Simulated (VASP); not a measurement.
Input for VASP

**POSCAR**
```
Rb2Te5
11.735980
  0.5000000000  -0.3950432772   0.0000000000
  0.5000000000   0.3950432772   0.0000000000
 -0.2244260812   0.0000000000   0.4411403223
Rb Te
2 5
Cart
  0.1744231115   0.0000000000   0.2829474027
  0.6011508073   0.0000000000   0.1581929196
  0.0000000000   0.0000000000   0.0000000000
  0.4219295814  -0.2072713067   0.3348078590
  0.3536443374   0.2072713067   0.1063324633
  0.3536443374  -0.2072713067   0.1063324633
  0.4219295814   0.2072713067   0.3348078590
```

KPOINTS:
```
Automatic mesh
0
Gamma
2 2 3
0 0 0
```

### INCAR
```
SYSTEM=Rb2Te5
PREC=Accurate; ENCUT=300; LREAL=.FALSE.
LASPH=.TRUE.
EDIFF=1E-6; NELM=100; ALGO=Normal
LMAXMIX=4
ISMEAR=-1; SIGMA=0.05
GGA_COMPAT=.FALSE.
MAGMOM=21*0.0; LSORBIT=.TRUE.; LNONCOLLINEAR=.TRUE.
ISIF=2
LWAVE=.FALSE.; LCHARG=.FALSE.; LORBIT=11
```

POTCAR, in this order: Rb_sv Te (LDA.64 set). Program: vasp_ncl.

Question: Translate this LDA+SOC calculation to the unnamed code.

Answer: One equivalent input (not run):
Unnamed-code input:
```yaml
crystal:
  lattice:
    - [5.8679900, -4.6362200, 0.0000000]
    - [5.8679900, 4.6362200, 0.0000000]
    - [-2.6338600, 0.0000000, 5.1772140]
  atoms:
    - { symbol: Rb, position: [0.3183700, 0.3183700, 0.6414000] }
    - { symbol: Rb, position: [0.6816300, 0.6816300, 0.3586000] }
    - { symbol: Te, position: [0.0000000, 0.0000000, 0.0000000] }
    - { symbol: Te, position: [0.8546000, 0.3299200, 0.7589600] }
    - { symbol: Te, position: [0.1454000, 0.6700800, 0.2410400] }
    - { symbol: Te, position: [0.6700800, 0.1454000, 0.2410400] }
    - { symbol: Te, position: [0.3299200, 0.8546000, 0.7589600] }
kpoints:
  mp_grid: { grid: [2, 2, 3] }
hamiltonian:
  xc: lda
  pseudopotentials: { kind: paw }
magnetization: { noncollinear: true, spin_orbit: true }
scf:
  occupations: { method: fermi_dirac, width: 0.05 }
  max_iter: 100
output: { forces: true, stress: true, eigenvalues: true }
```
What does not carry over: each code has its own PAW files, so the cut-off isn't converted (ENCUT is set for VASP's; basis.ecutwfc is left out, and the unnamed code then takes the one that its files recommend); the unnamed code stops its SCF on the density residual and VASP on the energy change (EDIFF); the unnamed code's lda is the Perdew-Wang form, while the LDA potentials of VASP carry Perdew-Zunger's.

The structure comes from a computed database's Rb2Te5 entry; how it stands against other phases isn't given here. The cell was not relaxed at this level. The k-mesh is coarse (spacing up to 0.45 per Å, 2π included), so the numbers may not be converged in it. The run is one of a series of settings (GGA_COMPAT = .FALSE., LNONCOLLINEAR = .TRUE., LSORBIT = .TRUE., MAGMOM = 0.0 0.0 0.0 0.0 0.0 0.0 0.0 0.0 0.0 0.0 0.0 0.0 0.0 0.0 0.0 0.0 0.0 0.0 0.0 0.0 0.0, program vasp_ncl against the base run), some of them coarse on purpose.
